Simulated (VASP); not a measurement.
VASP runs on BaTiO3 (space group P4mm) share one base input (PBE0 hybrid, plane waves, VASP's PBE PAW potentials (set 64)) and change the settings named in each case.

File KPOINTS:
```
Automatic mesh
0
Gamma
 5 5 5
0 0 0
```

POSCAR:
```
BaTiO3
4.0215050
  1.0000000000   0.0000000000   0.0000000000
  0.0000000000   1.0000000000   0.0000000000
  0.0000000000   0.0000000000   1.0281377246
Ba Ti O
1 1 3
Cart
  0.5000000000   0.5000000000   0.5989313501
  0.0000000000   0.0000000000   0.1028548980
  0.0000000000   0.5000000000   0.0660270047
  0.5000000000   0.0000000000   0.0660270047
  0.0000000000   0.0000000000   0.5644167667
```

INCAR:
```
! general
SYSTEM   = BaTiO3
PREC     = Accurate
ENCUT    = 400
LREAL    = .False.
LASPH    = .True.
ISYM     = 3

! electronic loop
EDIFF    = 1E-6
NELM     = 100
ALGO     = Normal
LMAXMIX  = 4

! smearing
ISMEAR   = 0
SIGMA    = 0.05

! functional
GGA      = PE
LHFCALC  = .True.
AEXX     = 0.25
HFRCUT   = -1
PRECFOCK = Fast

! ions
ISIF     = 2

! output
LWAVE    = .False.
LCHARG   = .False.
```

POTCAR, in this order: Ba_sv Ti_sv O (PBE.64 set). Program: vasp_std.

| change | E(σ→0) (eV/atom) | pressure (GPa) | largest force (eV/Å) |
|---|---|---|---|
| base run | -10.2392 | -10.34 | 0.642 |
| AEXX removed, HFRCUT removed, ISYM removed, LHFCALC removed, PRECFOCK removed | -8.0161 | -5.28 | 0.263 |
| KPOINTS 2×2×2 Γ-centred mesh | -10.1614 | -9.64 | 2.241 |
| KPOINTS 3×3×3 Γ-centred mesh | -10.2338 | -10.27 | 0.829 |
| KPOINTS 4×4×4 Γ-centred mesh | -10.2383 | -10.39 | 0.655 |
| ENCUT = 280 | -10.3564 | -51.03 | 0.712 |
| ENCUT = 320 | -10.3064 | -28.85 | 0.643 |
| KPOINTS 4×4×4 Γ-centred mesh shifted by (0.5, 0.5, 0.5) | -10.2407 | -10.35 | 0.623 |
 The pressures contain Pulay stress from the finite plane-wave basis: it causes the large negative values at 280 and 320 eV, and the pressure isn't converged at 400 eV either. Energies of different potentials or functionals have different zeros.  Unless said otherwise, spin-orbit coupling is left out, though it shifts the bands of the heavy elements here.

Left out are runs that ran out of time, are held back, or changed the cell or the kind of run, fixed moments of cells without a moment, rows past the twelfth, gaps on odd meshes, pressures of charged cells and columns that move by less than the noise.

The structure comes from a computed database's BaTiO3 entry; how it stands against other phases isn't given here. The cell was not relaxed at this level, forces remain on its atoms, its lattice was scaled by up to 2.5 %.
